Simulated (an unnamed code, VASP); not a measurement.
# Cross-check of SbAs between VASP and the unnamed code

Wanted: the spread between two codes on one cell, functional and k mesh. The cell is generated by rule, not measured, and may not be a known phase. The cell is taken from a series of runs on this material, whose earlier steps may have relaxed, scaled, displaced or heated it; both programs get it as it stands.

Main program and level: unnamed code; plane waves, with VASP 6.6.1 beside it; LDA.

The structure was built from a prototype and need not be the compound's stable phase.

## Step 1: The structure

Symmetry: P6_3/mmc, No. 194, hexagonal system. The conventional cell has a = 4.814 Å, b = 4.814 Å, c = 5.773 Å, α = 90.00°, β = 90.00°, γ = 120.00°. Sb has 5 As at 2.78 to 2.89 Å nearest. As has 5 Sb at 2.78 to 2.89 Å nearest. Farther neighbours are not listed.

## Step 2: VASP: zone-centre phonons, LDA

Second derivatives magnify differences that forces hide, and they need a tight electronic threshold.

Lines of VASP's logs that name or quote its potential files are left out.

INCAR

```
SYSTEM = SbAs
PREC = Accurate
ENCUT = 500
EDIFF = 1E-08
NELM = 120
ISMEAR = 1
SIGMA = 0.2
LREAL = .FALSE.
ALGO = Normal
GGA = PW92
NBANDS = 16
LORBIT = 11
LWAVE = .FALSE.
LCHARG = .FALSE.
ISIF = 2
IBRION = 8
LASPH = .TRUE.
GGA_COMPAT = .FALSE.
KPAR = 2
```

POSCAR

```
SbAs
1.0
    4.8143036723      0.0000000000      0.0000000000
   -2.4071518361      4.1693092817      0.0000000000
    0.0000000000      0.0000000000      5.7732547121
Sb As
2 2
Direct
    0.3333333334      0.6666666668      0.2500000000
    0.6666666668      0.3333333334      0.7500000000
    0.6666666668      0.3333333334      0.2500000000
    0.3333333334      0.6666666668      0.7500000000
```

KPOINTS

```
Automatic mesh
0
Gamma
12 12 6
0 0 0
```

Potentials, in the order of the species: Sb and As (LDA family, release 64).

Started as:

```
$ mpirun -np 2 vasp_std
```

Numbers of over 12 decimals in the logs are rounded to 6 here.

Log:

```text
[banner, memory and clock lines left out]
running    2 mpi-ranks, on    1 nodes
 distrk:  each k-point on    1 cores,    2 groups
 distr:  one band on    1 cores,    1 groups

 POSCAR found type information on POSCAR SbAs
 POSCAR found :  2 types and       4 ions
|                                                                             |
|               ----> ADVICE to this user running VASP <----                  |
|                                                                             |
|     You enforced a specific xc type in the INCAR file but a different       |
|     [... a line on the potential file left out ...]
|     I HOPE YOU KNOW WHAT YOU ARE DOING!                                     |
|                                                                             |

 LDA part: xc-table for (Slater(with rela. corr.)+PW92), standard interpolation
 POSCAR, INCAR and KPOINTS ok, starting setup
 FFT: planning ... GRIDC
 FFT: planning ... GRID_SOFT
 FFT: planning ... GRID
 WAVECAR not read
 entering main loop
       N       E                     dE             d eps       ncg     rms          rms(c)
DAV:   1     0.920734666193E+02    0.92073E+02   -0.70257E+03  2432   0.971E+02
DAV:   2    -0.125365099497E+02   -0.10461E+03   -0.10149E+03  3328   0.162E+02
DAV:   3    -0.196450743995E+02   -0.71086E+01   -0.70443E+01  3304   0.484E+01
DAV:   4    -0.197345994096E+02   -0.89525E-01   -0.89339E-01  2840   0.618E+00
DAV:   5    -0.197359797775E+02   -0.13804E-02   -0.13803E-02  3264   0.811E-01    0.476E+00
DAV:   6    -0.195358684423E+02    0.20011E+00   -0.44042E-01  2896   0.273E+00    0.294E+00
DAV:   7    -0.195156033372E+02    0.20265E-01   -0.75347E-02  2984   0.134E+00    0.953E-01
DAV:   8    -0.195104648089E+02    0.51385E-02   -0.82896E-03  3040   0.444E-01    0.186E-01
DAV:   9    -0.195102382140E+02    0.22659E-03   -0.14031E-03  3016   0.211E-01    0.749E-02
DAV:  10    -0.195102512594E+02   -0.13045E-04   -0.62496E-05  2888   0.457E-02    0.373E-02
DAV:  11    -0.195102640767E+02   -0.12817E-04   -0.33861E-05  3072   0.262E-02    0.656E-03
DAV:  12    -0.195102625663E+02    0.15103E-05   -0.62398E-06  2936   0.132E-02    0.470E-03
DAV:  13    -0.195102626472E+02   -0.80872E-07   -0.87512E-07  2992   0.472E-03    0.124E-03
DAV:  14    -0.195102626534E+02   -0.61868E-08   -0.27066E-08  2744   0.887E-04
   1 F= -.19510263E+02 E0= -.19511514E+02  d E =0.375272E-02
 Linear response reoptimize wavefunctions to high precision
DAV:   1    -0.195102626545E+02   -0.10891E-08   -0.57960E-09  2776   0.360E-04
DAV:   2    -0.195102626545E+02   -0.13415E-10   -0.15236E-10  1696   0.768E-05
 Linear response DOF=           4
 Linear response progress:
  Degree of freedom:   1/  4
       N       E                     dE             d eps       ncg     rms          rms(c)
RMM:   1    -0.284964874773E-01   -0.28496E-01    0.10857E-02 18353   0.122E+00
RMM:   2    -0.272247712104E-01    0.12717E-02   -0.23766E-03 15081   0.266E-01    0.453E-02
RMM:   3    -0.272246099938E-01    0.16122E-06   -0.59217E-05 15893   0.447E-02    0.256E-02
RMM:   4    -0.272148268156E-01    0.97832E-05   -0.59503E-06 15899   0.136E-02    0.260E-03
RMM:   5    -0.272158917212E-01   -0.10649E-05   -0.60755E-08 16544   0.268E-03    0.950E-04
RMM:   6    -0.272163537672E-01   -0.46205E-06    0.69862E-08 16294   0.820E-04    0.226E-04
RMM:   7    -0.272164322270E-01   -0.78460E-07    0.14932E-07 16940   0.195E-04    0.743E-05
RMM:   8    -0.272164854868E-01   -0.53260E-07    0.58536E-08 16734   0.696E-05    0.146E-05
RMM:   9    -0.272165066539E-01   -0.21167E-07    0.45518E-08 17082   0.240E-05    0.275E-06
RMM:  10    -0.272165115175E-01   -0.48636E-08    0.56444E-08 16367   0.118E-05    0.113E-06
 first order change of Fermi-energy   0.67115E-04
 force on displaced ion       1 direction 1 :  -2.327  -0.003   0.000
 Linear response progress:
  Degree of freedom:   2/  4
       N       E                     dE             d eps       ncg     rms          rms(c)
RMM:   1    -0.325871768988E-01   -0.32587E-01    0.15919E-02  5748   0.123E+00
RMM:   2    -0.312319586702E-01    0.13552E-02   -0.26591E-03  5103   0.260E-01    0.648E-02
RMM:   3    -0.311515780174E-01    0.80381E-04   -0.15796E-04  5205   0.494E-02    0.368E-02
RMM:   4    -0.311115221485E-01    0.40056E-04   -0.16625E-05  4885   0.232E-02    0.491E-03
RMM:   5    -0.311223842334E-01   -0.10862E-04    0.15901E-06  5419   0.570E-03    0.118E-03
RMM:   6    -0.311247569578E-01   -0.23727E-05    0.27523E-06  4962   0.140E-03    0.484E-04
RMM:   7    -0.311247625595E-01   -0.56017E-08    0.26300E-07  5474   0.483E-04    0.820E-05
RMM:   8    -0.311247073907E-01    0.55169E-07   -0.19962E-08  5594   0.107E-04    0.338E-05
RMM:   9    -0.311245330643E-01    0.17433E-06   -0.34635E-08  5473   0.508E-05    0.113E-05
RMM:  10    -0.311245629588E-01   -0.29895E-07   -0.10417E-08  5669   0.238E-05    0.469E-06
RMM:  11    -0.311245519267E-01    0.11032E-07   -0.63770E-09  5319   0.172E-05    0.139E-06
RMM:  12    -0.311245585986E-01   -0.66718E-08   -0.57012E-09  4678   0.116E-05    0.202E-07
 first order change of Fermi-energy  -0.41169E-03
 force on displaced ion       1 direction 3 :   0.000   0.000  -1.133
 Linear response progress:
  Degree of freedom:   3/  4
       N       E                     dE             d eps       ncg     rms          rms(c)
RMM:   1    -0.473825208399E-01   -0.47383E-01    0.62381E-02 21722   0.111E+00
RMM:   2    -0.465059320097E-01    0.87659E-03   -0.22868E-03 14982   0.252E-01    0.501E-02
RMM:   3    -0.466098790468E-01   -0.10395E-03   -0.76700E-05 15932   0.448E-02    0.274E-02
RMM:   4    -0.467323885343E-01   -0.12251E-03   -0.24689E-05 15703   0.227E-02    0.424E-03
RMM:   5    -0.467340054306E-01   -0.16169E-05   -0.93165E-07 16519   0.507E-03    0.143E-03
RMM:   6    -0.467302301442E-01    0.37753E-05   -0.91229E-08 16534   0.102E-03    0.625E-04
RMM:   7    -0.467313232702E-01   -0.10931E-05    0.27796E-08 16688   0.361E-04    0.130E-04
RMM:   8    -0.467314970791E-01   -0.17381E-06    0.25001E-08 16867   0.107E-04    0.305E-05
RMM:   9    -0.467314601653E-01    0.36914E-07    0.34108E-08 16963   0.396E-05    0.479E-06
RMM:  10    -0.467314630580E-01   -0.28927E-08    0.60751E-08 17157   0.179E-05    0.176E-06
 first order change of Fermi-energy  -0.81497E-04
 force on displaced ion       3 direction 1 :  -2.670  -0.001   0.000
 Linear response progress:
  Degree of freedom:   4/  4
       N       E                     dE             d eps       ncg     rms          rms(c)
RMM:   1    -0.520060883881E-01   -0.52006E-01    0.62113E-02  7081   0.109E+00
RMM:   2    -0.505928402443E-01    0.14132E-02   -0.30988E-03  4985   0.246E-01    0.688E-02
RMM:   3    -0.505406009751E-01    0.52239E-04   -0.34304E-04  5234   0.448E-02    0.386E-02
RMM:   4    -0.506224523771E-01   -0.81851E-04   -0.62382E-05  5251   0.252E-02    0.329E-03
RMM:   5    -0.506391775081E-01   -0.16725E-04   -0.11799E-05  5466   0.442E-03    0.142E-03
RMM:   6    -0.506363563194E-01    0.28212E-05   -0.31023E-06  5393   0.857E-04    0.608E-04
RMM:   7    -0.506348594941E-01    0.14968E-05   -0.12081E-06  5541   0.325E-04    0.526E-05
RMM:   8    -0.506346686283E-01    0.19087E-06   -0.20909E-07  5396   0.119E-04    0.306E-05
RMM:   9    -0.506346057820E-01    0.62846E-07   -0.45834E-08  5621   0.460E-05    0.907E-06
RMM:  10    -0.506346169609E-01   -0.11179E-07    0.20050E-08  5762   0.211E-05    0.307E-06
RMM:  11    -0.506346235092E-01   -0.65484E-08    0.14234E-08  5353   0.171E-05    0.526E-07
 first order change of Fermi-energy   0.56166E-03
 force on displaced ion       3 direction 3 :   0.000  -0.000  -1.662
 Linear response finished
```

Parts of OUTCAR (step 2):

```text
ion  position               nearest neighbor table
   1  0.333  0.667  0.250-   3 2.78   3 2.78   3 2.78   4 2.89   4 2.89
   2  0.667  0.333  0.750-   4 2.78   4 2.78   4 2.78   3 2.89   3 2.89
   3  0.667  0.333  0.250-   1 2.78   1 2.78   1 2.78   2 2.89   2 2.89
   4  0.333  0.667  0.750-   2 2.78   2 2.78   2 2.78   1 2.89   1 2.89

  LATTYP: Found a hexagonal cell.
 ALAT       =     4.8143036723
 C/A-ratio  =     1.1991879003

 Subroutine GETGRP returns: Found 24 space group operations
 (whereof 12 operations were pure point group operations)

The static configuration has the point symmetry D_3d.
 The point group associated with its full space group is D_6h.

 Found     76 irreducible k-points:

   k-points           NKPTS =     76   k-points in BZ     NKDIM =     76   number of bands    NBANDS=     16

   dimension x,y,z NGX =    36 NGY =   36 NGZ =   42
   dimension x,y,z NGXF=    72 NGYF=   72 NGZF=   84

   ENCUT  =  500.0 eV  36.75 Ry    6.06 a.u.   8.78  8.78 10.53*2*pi/ulx,y,z

   NELECT =      20.0000    total number of electrons

 k-points in reciprocal lattice and weights: Automatic mesh
   0.00000000  0.00000000  0.00000000       0.001
   0.08333333  0.00000000  0.00000000       0.007
   0.16666667 -0.00000000  0.00000000       0.007
   0.25000000 -0.00000000  0.00000000       0.007
   0.33333333 -0.00000000  0.00000000       0.007
   0.41666667  0.00000000  0.00000000       0.007
   0.50000000 -0.00000000  0.00000000       0.003
   0.08333333  0.08333333  0.00000000       0.007
   0.16666667  0.08333333  0.00000000       0.014
[...]
0.33333333  0.25000000  0.50000000       0.014
   0.33333333  0.33333333  0.50000000       0.002

 average (electrostatic) potential at core
       1 -88.7927       2 -88.7927       3 -53.1098       4 -53.1098

  Total        0.1499216      0.1499216      0.0822954      0.0000000     -0.0000000      0.0000000
  in kB        2.0727949      2.0727949      1.1378045      0.0000000     -0.0000000      0.0000000
  external PRESSURE =       1.7611315 kB  Pullay stress =       0.0000000 kB

  energy-cutoff  :      500.00
  volume of cell :      115.88
      direct lattice vectors                 reciprocal lattice vectors
     4.814303672  0.000000000  0.000000000     0.207714359  0.119923941  0.000000000
    -2.407151836  4.169309282  0.000000000     0.000000000  0.239847882  0.000000000
     0.000000000  0.000000000  5.773254712     0.000000000  0.000000000  0.173212520

 POSITION                                       TOTAL-FORCE (eV/Angst)
 -----------------------------------------------------------------------------------
      0.00000      2.77954      1.44331         0.000000     -0.000000     -0.000000
      2.40715      1.38977      4.32994        -0.000000      0.000000     -0.000000
      2.40715      1.38977      1.44331        -0.000000      0.000000      0.000000
      0.00000      2.77954      4.32994         0.000000      0.000000     -0.000000
 -----------------------------------------------------------------------------------
    total drift:                               -0.000000     -0.000000     -0.000000

 Eigenvectors and eigenvalues of the dynamical matrix
 ----------------------------------------------------

   1 f  =    4.918410 THz    30.903283 2PiTHz  164.060508 cm-1    20.340901 meV
             X         Y         Z           dx          dy          dz
      0.000000  2.779540  1.443314    -0.000000   -0.000000    0.357633
      2.407152  1.389770  4.329941    -0.000000   -0.000000   -0.357633
      2.407152  1.389770  1.443314     0.000000    0.000000    0.609999
      0.000000  2.779540  4.329941     0.000000    0.000000   -0.609999

   2 f  =    4.266842 THz    26.809358 2PiTHz  142.326524 cm-1    17.646232 meV
             X         Y         Z           dx          dy          dz
      0.000000  2.779540  1.443314    -0.398961   -0.178978    0.000000
      2.407152  1.389770  4.329941    -0.398961   -0.178978   -0.000000
      2.407152  1.389770  1.443314     0.507013    0.227451   -0.000000
      0.000000  2.779540  4.329941     0.507013    0.227451    0.000000

   3 f  =    4.266842 THz    26.809358 2PiTHz  142.326524 cm-1    17.646232 meV
             X         Y         Z           dx          dy          dz
      0.000000  2.779540  1.443314     0.178978   -0.398961   -0.000000
      2.407152  1.389770  4.329941     0.178978   -0.398961   -0.000000
      2.407152  1.389770  1.443314    -0.227451    0.507013   -0.000000
      0.000000  2.779540  4.329941    -0.227451    0.507013    0.000000

   4 f  =    2.842111 THz    17.857510 2PiTHz   94.802619 cm-1    11.754021 meV
             X         Y         Z           dx          dy          dz
      0.000000  2.779540  1.443314     0.322621    0.144734    0.000000
      2.407152  1.389770  4.329941    -0.322621   -0.144734    0.000000
      2.407152  1.389770  1.443314    -0.558700   -0.250643   -0.000000
      0.000000  2.779540  4.329941     0.558700    0.250643    0.000000

   5 f  =    2.842111 THz    17.857510 2PiTHz   94.802619 cm-1    11.754021 meV
             X         Y         Z           dx          dy          dz
      0.000000  2.779540  1.443314     0.144734   -0.322621   -0.000000
      2.407152  1.389770  4.329941    -0.144734    0.322621   -0.000000
      2.407152  1.389770  1.443314    -0.250643    0.558700    0.000000
      0.000000  2.779540  4.329941     0.250643   -0.558700   -0.000000

   6 f  =    2.173268 THz    13.655046 2PiTHz   72.492422 cm-1     8.987911 meV
             X         Y         Z           dx          dy          dz
      0.000000  2.779540  1.443314     0.000000    0.000000   -0.609999
      2.407152  1.389770  4.329941    -0.000000    0.000000    0.609999
      2.407152  1.389770  1.443314    -0.000000   -0.000000    0.357633
      0.000000  2.779540  4.329941     0.000000    0.000000   -0.357633

   7 f  =    0.691365 THz     4.343977 2PiTHz   23.061466 cm-1     2.859256 meV
             X         Y         Z           dx          dy          dz
      0.000000  2.779540  1.443314     0.558693    0.250659   -0.000000
      2.407152  1.389770  4.329941    -0.558693   -0.250659   -0.000000
      2.407152  1.389770  1.443314     0.322617    0.144743   -0.000000
      0.000000  2.779540  4.329941    -0.322617   -0.144743   -0.000000

   8 f  =    0.691365 THz     4.343977 2PiTHz   23.061466 cm-1     2.859256 meV
             X         Y         Z           dx          dy          dz
      0.000000  2.779540  1.443314     0.250659   -0.558693    0.000000
      2.407152  1.389770  4.329941    -0.250659    0.558693    0.000000
      2.407152  1.389770  1.443314     0.144743   -0.322617    0.000000
      0.000000  2.779540  4.329941    -0.144743    0.322617    0.000000

   9 f  =    0.000866 THz     0.005443 2PiTHz    0.028893 cm-1     0.003582 meV
             X         Y         Z           dx          dy          dz
      0.000000  2.779540  1.443314    -0.000000    0.000000    0.556247
      2.407152  1.389770  4.329941    -0.000000    0.000000    0.556247
      2.407152  1.389770  1.443314    -0.000000    0.000000    0.436565
      0.000000  2.779540  4.329941    -0.000000    0.000000    0.436565

  10 f/i=    0.006402 THz     0.040228 2PiTHz    0.213563 cm-1     0.026478 meV
             X         Y         Z           dx          dy          dz
      0.000000  2.779540  1.443314    -0.142196    0.537194   -0.000000
      2.407152  1.389770  4.329941    -0.142196    0.537194   -0.000000
      2.407152  1.389770  1.443314    -0.111892    0.422710   -0.000000
      0.000000  2.779540  4.329941    -0.111892    0.422710   -0.000000

  11 f/i=    0.006402 THz     0.040228 2PiTHz    0.213563 cm-1     0.026478 meV
             X         Y         Z           dx          dy          dz
      0.000000  2.779540  1.443314    -0.537194   -0.142196    0.000000
      2.407152  1.389770  4.329941    -0.537194   -0.142196    0.000000
      2.407152  1.389770  1.443314    -0.422710   -0.111892    0.000000
      0.000000  2.779540  4.329941    -0.422710   -0.111892    0.000000

  12 f/i=    3.676681 THz    23.101269 2PiTHz  122.640882 cm-1    15.205525 meV
             X         Y         Z           dx          dy          dz
      0.000000  2.779540  1.443314     0.000000    0.000000   -0.436565
      2.407152  1.389770  4.329941     0.000000    0.000000   -0.436565
      2.407152  1.389770  1.443314    -0.000000   -0.000000    0.556247
      0.000000  2.779540  4.329941     0.000000    0.000000    0.556247

 ELASTIC MODULI CONTR FROM IONIC RELAXATION (kBar)
 Direction    XX          YY          ZZ          XY          YZ          ZX
 --------------------------------------------------------------------------------
 XX        -148.0429    148.0429     -0.0000     -0.0000     -0.0000      0.0000
 YY         148.0429   -148.0429      0.0000     -0.0000      0.0000     -0.0000
 ZZ          -0.0000      0.0000     -0.0000     -0.0000      0.0000     -0.0000
 XY          -0.0000     -0.0000     -0.0000   -148.0429     -0.0000      0.0000
 YZ          -0.0000      0.0000      0.0000     -0.0000     -0.0000      0.0000
 ZX           0.0000     -0.0000     -0.0000      0.0000      0.0000     -0.0000
 --------------------------------------------------------------------------------
```

(Part 1 of 2 ends here.)

[Lines on the potential files, build, host, timing and source positions are cut from VASP's logs without a mark.]

[Logs are printed without paths, hosts, clocks, repeated set-up lines and the standing remarks that a program may print on its own settings, such as how far it seeks lower states.]

[Hosts, paths, dates, database ids (printed as entryN), source tags and the programs' standing remarks are cut or masked in the printed files.]

[VASP runs that did not converge can be left out without a line of their own.]
